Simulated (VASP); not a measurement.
# CaTiN2 (P4/mmm) in VASP: notebook

Runs on CaTiN2. Level: PBEsol. Tasks: single point.

Everything below comes from runs of VASP 6.6.1. Logs are shortened: lines on timing, memory, paths and dates and some standing lists are left out, and cuts for length are marked.

## Step 1: The cell of the first run

The structure is tetragonal, space group P4/mmm (No. 123). Conventional cell: a = 3.224 Å, b = 3.224 Å, c = 4.450 Å, α = 90.00°, β = 90.00°, γ = 90.00°. Ca (site symmetry 4/mmm) has 6 N at 2.22 to 2.28 Å within 2.9 Å. Within 2.9 Å of N (site symmetry 4/mmm) lie 2 Ca at 2.22 Å and 4 Ti at 2.28 Å. Within 2.9 Å of N (site symmetry 4/mmm) lie 2 Ti at 2.22 Å and 4 Ca at 2.28 Å. Ti (site symmetry 4/mmm) has 6 N at 2.22 to 2.28 Å within 2.9 Å.

## Step 2: Single point, PBEsol

File INCAR:

```
  PREC = Accurate
  ENCUT = 520
  EDIFF = 1E-6
  ISMEAR = -1
  SIGMA = 0.02
  LREAL = F
  LASPH = T
  NELM = 60
  ALGO = Normal
  ISIF = 2
  LWAVE = F
  LCHARG = F
  GGA = PS
  NBANDS = 24
```

File KPOINTS:

```
regular mesh
0
Gamma
  6 6 4
```

File POSCAR:

```
CaTiN2
1.0
    3.2244492814      0.0000000000      0.0000000000
    0.0000000000      3.2244492814      0.0000000000
    0.0000000000      0.0000000000      4.4495082959
Ca N Ti
1 2 1
Direct
    0.0000000000      0.0000000000      0.0000000000
    0.0000000000      0.0000000000      0.5000000000
    0.5000000000      0.5000000000      0.0000000000
    0.5000000000      0.5000000000      0.5000000000
```

Potentials or basis: VASP PAW PBE potentials, release 64 (Ca_sv, N, Ti_sv).

Command:

```console
$ cat potpaw_PBE.64/Ca_sv/POTCAR potpaw_PBE.64/N/POTCAR potpaw_PBE.64/Ti_sv/POTCAR > POTCAR
$ mpirun -np 1 vasp_std > vasp.out
```

OUTCAR:

```text
PREC = Accurate
   ENCUT = 520
   EDIFF = 1E-6
   ISMEAR = -1
   LREAL = F
   LASPH = T
   NELM = 60
   ISIF = 2
   GGA = PS

 ion  position               nearest neighbor table
   1  0.000  0.000  0.000-   2 2.22   2 2.22   3 2.28   3 2.28   3 2.28   3 2.28
   2  0.000  0.000  0.500-   1 2.22   1 2.22   4 2.28   4 2.28   4 2.28   4 2.28
   3  0.500  0.500  0.000-   4 2.22   4 2.22   1 2.28   1 2.28   1 2.28   1 2.28
   4  0.500  0.500  0.500-   3 2.22   3 2.22   2 2.28   2 2.28   2 2.28   2 2.28

  LATTYP: Found a simple tetragonal cell.
 ALAT       =     3.2244492814
 C/A-ratio  =     1.3799281389

  Lattice vectors:

 A1 = (   3.2244492814,   0.0000000000,   0.0000000000)
 A2 = (   0.0000000000,   3.2244492814,   0.0000000000)
 A3 = (   0.0000000000,   0.0000000000,   4.4495082959)

Analysis of symmetry for initial positions (statically):
=====================================================================
 Subroutine PRICEL returns:
 Original cell was already a primitive cell.

 Routine SETGRP: Setting up the symmetry group for a
 simple tetragonal supercell.

 Subroutine GETGRP returns: Found 16 space group operations
 (whereof 16 operations were pure point group operations)
 out of a pool of 16 trial point group operations.

The static configuration has the point symmetry D_4h.

Analysis of symmetry for dynamics (positions and initial velocities):
=====================================================================
 Subroutine PRICEL returns:
 Original cell was already a primitive cell.

 Routine SETGRP: Setting up the symmetry group for a
 simple tetragonal supercell.

 Subroutine GETGRP returns: Found 16 space group operations
 (whereof 16 operations were pure point group operations)
 out of a pool of 16 trial point group operations.

The dynamic configuration has the point symmetry D_4h.

 Subroutine INISYM returns: Found 16 space group operations
 (whereof 16 operations are pure point group operations),
 and found     1 'primitive' translations

----------------------------------------------------------------------------------------

                                     Primitive cell

  volume of cell :      46.2619

  direct lattice vectors                    reciprocal lattice vectors
     3.224449281  0.000000000  0.000000000     0.310130479  0.000000000  0.000000000
     0.000000000  3.224449281  0.000000000     0.000000000  0.310130479  0.000000000
     0.000000000  0.000000000  4.449508296     0.000000000  0.000000000  0.224743934

  length of vectors
     3.224449281  3.224449281  4.449508296     0.310130479  0.310130479  0.224743934

  position of ions in fractional coordinates (direct lattice)
     0.000000000  0.000000000  0.000000000
     0.000000000  0.000000000  0.500000000
     0.500000000  0.500000000  0.000000000
     0.500000000  0.500000000  0.500000000

  ion indices of the primitive-cell ions
   primitive index   ion index
                 1           1
                 2           2
                 3           3
                 4           4

----------------------------------------------------------------------------------------

 KPOINTS: regular mesh

Automatic generation of k-mesh.
 Grid dimensions read from file:
 generate k-points for:    6    6    4

 Generating k-lattice:

  Cartesian coordinates                     Fractional coordinates (reciprocal lattice)
     0.051688413  0.000000000  0.000000000     0.166666667  0.000000000  0.000000000
     0.000000000  0.051688413  0.000000000     0.000000000  0.166666667  0.000000000
     0.000000000  0.000000000  0.056185984     0.000000000  0.000000000  0.250000000

  Length of vectors
     0.051688413  0.051688413  0.056185984

  Shift w.r.t. Gamma in fractional coordinates (k-lattice)
     0.000000000  0.000000000  0.000000000

 Subroutine IBZKPT returns following result:
 ===========================================

 Found     30 irreducible k-points:

 Following reciprocal coordinates:
            Coordinates               Weight
  0.000000  0.000000  0.000000      1.000000
  0.166667  0.000000  0.000000      4.000000
  0.333333  0.000000  0.000000      4.000000
  0.500000  0.000000  0.000000      2.000000
  0.166667  0.166667  0.000000      4.000000
  0.333333  0.166667  0.000000      8.000000
[... 16 lines left out ...]
  0.333333  0.000000  0.500000      4.000000
  0.500000  0.000000  0.500000      2.000000
 [... further k-points ...]
   k-points           NKPTS =     30   k-points in BZ     NKDIM =     30   number of bands    NBANDS=     24
   number of dos      NEDOS =    301   number of ions     NIONS =      4
   total plane-waves  NPLWV =  20736
   dimension x,y,z NGX =    24 NGY =   24 NGZ =   36
   dimension x,y,z NGXF=    48 NGYF=   48 NGZF=   72
   ions per type =               1   2   1
   NGX,Y,Z   is equivalent  to a cutoff of  12.37, 12.37, 13.45 a.u.
   NGXF,Y,Z  is equivalent  to a cutoff of  24.75, 24.75, 26.90 a.u.
 SYSTEM =  unknown system
   PREC   = accura    normal or accurate (medium, high low for compatibility)
   ISTART =      0    job   : 0-new  1-cont  2-samecut
   ICHARG =      2    charge: 1-file 2-atom 10-const
   ISPIN  =      1    spin polarized calculation?
   LNONCOLLINEAR =      F non collinear calculations
   LSORBIT =      F    spin-orbit coupling
   LASPH  =      T    aspherical Exc in radial PAW
   ENCUT  =  520.0 eV  38.22 Ry    6.18 a.u.   6.00  6.00  8.27*2*pi/ulx,y,z
   NELM   =     60;   NELMIN=  2; NELMDL= -5     # of ELM steps
   EDIFF  = 0.1E-05   stopping-criterion for ELM
   LREAL  =      F    real-space projection
   EDIFFG = 0.1E-04   stopping-criterion for IOM
   NSW    =      0    number of steps for IOM
   IBRION =     -1    ionic relax: 0-MD 1-quasi-New 2-CG
   NFREE  =      0    steps in history (QN), initial steepest desc. (CG)
   ISIF   =      2    stress and relaxation
   ISYM   =      2    0-nonsym 1-usesym 2-fastsym
   POTIM  = 0.5000    time-step for ionic-motion
   TEBEG  =    0.0;   TEEND  =   0.0 temperature during run
   PSTRESS=    0.0 pullay stress
   NELECT =      32.0000    total number of electrons
   NUPDOWN=      -1.0000    fix difference up-down
   EMIN   =  10.00;   EMAX   =-10.00  energy-range for DOS
   EFERMI =   0.00;   METHOD = LEGACY
   ISMEAR =    -1;   SIGMA  =   0.02  broadening in eV -4-tet -1-fermi 0-gaus
   EFERMI_NEDOS =   21; number of points for ismear=-14 and -15
   IALGO  =     38    algorithm
   IMIX   =      4    mixing-type and parameters
     AMIX     =   0.40;   BMIX     =  1.00
     AMIX_MAG =   1.60;   BMIX_MAG =  1.00
  volume/ion in A,a.u.               =      11.57        78.05
  Fermi-wavevector in a.u.,A,eV,Ry     =   1.447828  2.735999 28.520632  2.096207
  Thomas-Fermi vector in A             =   2.565739
   LORBIT       =      0    0 simple, 1 ext, 2 COOP (PROOUT), +10 PAW based schemes
   GGA     = PS    functional components
   LHFCALC =     F    Hartree Fock is set to
   AEXX    =    0.0000 exact exchange contribution
   IVDW    =     0    specifies the selected vdW correction
   LEPSILON=     F    determine dielectric tensor
   LRPA    =     F    only Hartree local field effects (RPA)
 non-spin polarized calculation
  energy-cutoff  :      520.00
  volume of cell :       46.26
 maximum number of plane-waves:      1264
 NGX is ok and might be reduce to    24
   NGX = 11   NGY = 11   NGZ = 17

 number of electron      31.9999993 magnetization

 Free energy of the ion-electron system (eV)
  ---------------------------------------------------
  ext. energy  EPLUGINS =         0.00000000
  ---------------------------------------------------
  free energy    TOTEN  =       -32.10475545 eV

  energy without entropy =      -32.10398264  energy(sigma->0) =      -32.10436905

 E-fermi :   6.0189     XC(G=0): -12.0111

 val. band max:        5.9188505386   @ k =   0.1667   0.0000   0.0000
 cond. band min:       6.0412350315   @ k =   0.3333   0.3333   0.0000
 fundamental gap:      0.1223844929
 Fermi energy:         6.0188920861

 k-point     1 :       0.0000    0.0000    0.0000
  band No.  band energies     occupation
      1     -51.1967      2.00000
      2     -30.8322      2.00000
      3     -27.4993      2.00000
      4     -27.4993      2.00000
      5     -27.3597      2.00000
      6     -12.3745      2.00000
[... 16 lines left out ...]
     23      11.6284      0.00000
     24      14.1054      0.00000

 k-point     2 :       0.1667    0.0000    0.0000
  band No.  band energies     occupation
      1     -51.1936      2.00000
      2     -30.8139      2.00000
      3     -27.5354      2.00000
      4     -27.4947      2.00000
      5     -27.3559      2.00000
      6     -12.3547      2.00000
[... 16 lines left out ...]
     23      12.4608      0.00000
     24      13.6304      0.00000

 k-point     3 :       0.3333    0.0000    0.0000
  band No.  band energies     occupation
      1     -51.1876      2.00000
      2     -30.7771      2.00000
      3     -27.6068      2.00000
      4     -27.4856      2.00000
      5     -27.3484      2.00000
      6     -12.7433      2.00000
[... 16 lines left out ...]
     23      13.0242      0.00000
     24      13.9196      0.00000

 k-point     4 :       0.5000    0.0000    0.0000
  band No.  band energies     occupation
      1     -51.1845      2.00000
      2     -30.7586      2.00000
      3     -27.6420      2.00000
      4     -27.4810      2.00000
      5     -27.3447      2.00000
      6     -12.9769      2.00000
[... 16 lines left out ...]
     23      13.7707      0.00000
     24      13.8484      0.00000

 k-point     5 :       0.1667    0.1667    0.0000
  band No.  band energies     occupation
      1     -51.1906      2.00000
      2     -30.7957      2.00000
      3     -27.5318      2.00000
      4     -27.5291      2.00000
      5     -27.3523      2.00000
      6     -12.3344      2.00000
[... 16 lines left out ...]
     23      13.2498      0.00000
     24      13.4963      0.00000

 k-point     6 :       0.3333    0.1667    0.0000
  band No.  band energies     occupation
      1     -51.1846      2.00000
      2     -30.7590      2.00000
      3     -27.6012      2.00000
      4     -27.5206      2.00000
      5     -27.3451      2.00000
      6     -12.6550      2.00000
[... 16 lines left out ...]
     23      13.4609      0.00000
     24      13.5724      0.00000
[... 379 lines left out ...]
 k-point    21 :       0.0000    0.0000    0.5000
  band No.  band energies     occupation
      1     -51.1965      2.00000
      2     -30.8347      2.00000
      3     -27.4988      2.00000
      4     -27.4988      2.00000
      5     -27.3574      2.00000
      6     -12.7954      2.00000
[... 16 lines left out ...]
     23      14.3713      0.00000
     24      14.4646      0.00000

 k-point    22 :       0.1667    0.0000    0.5000
  band No.  band energies     occupation
      1     -51.1934      2.00000
      2     -30.8141      2.00000
      3     -27.5366      2.00000
      4     -27.4942      2.00000
      5     -27.3565      2.00000
      6     -12.7447      2.00000
[... 16 lines left out ...]
     23      14.2777      0.00000
     24      14.6630      0.00000

 k-point    23 :       0.3333    0.0000    0.5000
  band No.  band energies     occupation
      1     -51.1874      2.00000
      2     -30.7726      2.00000
      3     -27.6114      2.00000
      4     -27.4851      2.00000
      5     -27.3549      2.00000
      6     -12.6954      2.00000
[... 16 lines left out ...]
     23      13.6382      0.00000
     24      14.6627      0.00000

 k-point    24 :       0.5000    0.0000    0.5000
  band No.  band energies     occupation
      1     -51.1844      2.00000
      2     -30.7517      2.00000
      3     -27.6485      2.00000
      4     -27.4806      2.00000
      5     -27.3542      2.00000
      6     -12.9204      2.00000
[... 16 lines left out ...]
     23      14.1627      0.00000
     24      14.4157      0.00000

 [... further k-points ...]
[... 5 lines left out ...]
  --------------------------------------------------------------------------------------
  -------------------------------------------------------------------------------------
  Total       -1.0216038     -1.0216038     -0.8908595      0.0000000     -0.0000000      0.0000000
  in kB      -35.3809868    -35.3809868    -30.8529477      0.0000000     -0.0000000      0.0000000
  external PRESSURE =     -33.8716404 kB  Pullay stress =       0.0000000 kB

 VOLUME and BASIS-vectors are now :
 -----------------------------------------------------------------------------
  energy-cutoff  :      520.00
  volume of cell :       46.26
      direct lattice vectors                 reciprocal lattice vectors
     3.224449281  0.000000000  0.000000000     0.310130479  0.000000000  0.000000000
     0.000000000  3.224449281  0.000000000     0.000000000  0.310130479  0.000000000
     0.000000000  0.000000000  4.449508296     0.000000000  0.000000000  0.224743934

 POSITION                                       TOTAL-FORCE (eV/Angst)
 -----------------------------------------------------------------------------------
      0.00000      0.00000      0.00000         0.000000      0.000000      0.000000
      0.00000      0.00000      2.22475         0.000000      0.000000      0.000000
      1.61222      1.61222      0.00000         0.000000      0.000000      0.000000
      1.61222      1.61222      2.22475         0.000000      0.000000      0.000000
 -----------------------------------------------------------------------------------
    total drift:                                0.000000     -0.000000     -0.000000

  FREE ENERGIE OF THE ION-ELECTRON SYSTEM (eV)
  ---------------------------------------------------
  free  energy   TOTEN  =       -32.1047554516 eV

  energy  without entropy=      -32.1039826438  energy(sigma->0) =      -32.10436905
```

It took 30 s on 1 thread of Intel Xeon Platinum 8375C at 2.90GHz (Ice Lake), shared host; peak memory 0.17 GiB.

Results:

```yaml
Free_energy: -32.1048 eV
Pressure: -3.4 GPa
Band_gap_on_the_k_mesh: zero (band 16 reaches 6.54 eV, above the bottom of band 17 at 5.56 eV)
```

Levels at points of the mesh, in eV from the Fermi level:
```
           k point  band 14  band 15  band 16  band 17  band 18  band 19
(0.00, 0.00, 0.00)    -0.87     0.26     0.52     0.52     1.18     1.18
(0.50, 0.00, 0.00)    -1.94    -1.78    -1.29     1.51     1.99     2.39
(0.50, 0.50, 0.00)    -0.33    -0.33    -0.22    -0.11    -0.11     2.33
(0.00, 0.00, 0.50)    -1.34    -0.68    -0.46    -0.46     1.44     2.67
(0.50, 0.00, 0.50)    -3.02    -1.77    -1.75     2.06     2.43     2.75
(0.50, 0.50, 0.50)    -2.04    -1.61    -1.61     2.20     2.20     2.33
```

Caveat: the PAW data sets were made with another functional, which shifts forces and pressure a little.

## Step 3: Single point, PBEsol

File INCAR:

```
SYSTEM = CaTiN2
PREC     = Accurate       ! precision mode
ENCUT    = 520            ! plane-wave cutoff, eV
EDIFF    = 1E-7           ! SCF threshold, eV
ISMEAR   = -1             ! smearing method
SIGMA    = 0.02           ! smearing width, eV
LREAL    = .False.        ! projectors in reciprocal space
LASPH    = .True.         ! aspherical terms in the spheres
NELM     = 80             ! most SCF steps
ALGO     = Normal         ! electronic algorithm
ISIF     = 2              ! what is computed and relaxed
LWAVE    = .False.        ! write WAVECAR
LCHARG   = .True.         ! write CHGCAR
GGA      = PS             ! functional
LELF     = .True.         ! ELF
LVHAR    = .True.       
NBANDS   = 24             ! bands
```

File KPOINTS:

```
Automatic mesh
0
Gamma
  6 6 4
  0 0 0
```

POSCAR is that of step 2.

Potentials or basis: VASP PAW PBE potentials, release 64 (Ca_sv, N, Ti_sv).

Command:

```console
$ cat potpaw_PBE.64/Ca_sv/POTCAR potpaw_PBE.64/N/POTCAR potpaw_PBE.64/Ti_sv/POTCAR > POTCAR
$ mpirun -np 1 vasp_std > vasp.out
```

Wall time 32 s (1 thread of Intel Xeon Platinum 8375C at 2.90GHz (Ice Lake), shared host); peak memory 0.17 GiB.

The run converged. Its results:

```yaml
Free_energy: -32.1048 eV
Pressure: -3.4 GPa
Band_gap_on_the_k_mesh: zero (band 16 reaches 6.54 eV, above the bottom of band 17 at 5.56 eV)
```

Stress tensor (GPa, compression positive):
```
-3.54  0.00  0.00
 0.00 -3.54  0.00
 0.00  0.00 -3.09
```

Levels at points of the mesh, in eV from the Fermi level:
```csv
k point,band 13,band 14,band 15,band 16,band 17,band 18,band 19,band 20
"(0.00, 0.00, 0.00)",-1.16,-0.87,0.26,0.52,0.52,1.18,1.18,1.41
"(0.50, 0.00, 0.00)",-2.63,-1.94,-1.78,-1.29,1.51,1.99,2.39,3.18
"(0.50, 0.50, 0.00)",-0.90,-0.33,-0.33,-0.22,-0.11,-0.11,2.33,2.42
"(0.00, 0.00, 0.50)",-1.34,-1.34,-0.68,-0.46,-0.46,1.44,2.67,2.67
"(0.50, 0.00, 0.50)",-3.30,-3.02,-1.77,-1.75,2.06,2.43,2.75,4.97
"(0.50, 0.50, 0.50)",-2.94,-2.04,-1.61,-1.61,2.20,2.20,2.33,2.71
```

Caveat: the PAW data sets were made with another functional, which shifts forces and pressure a little.
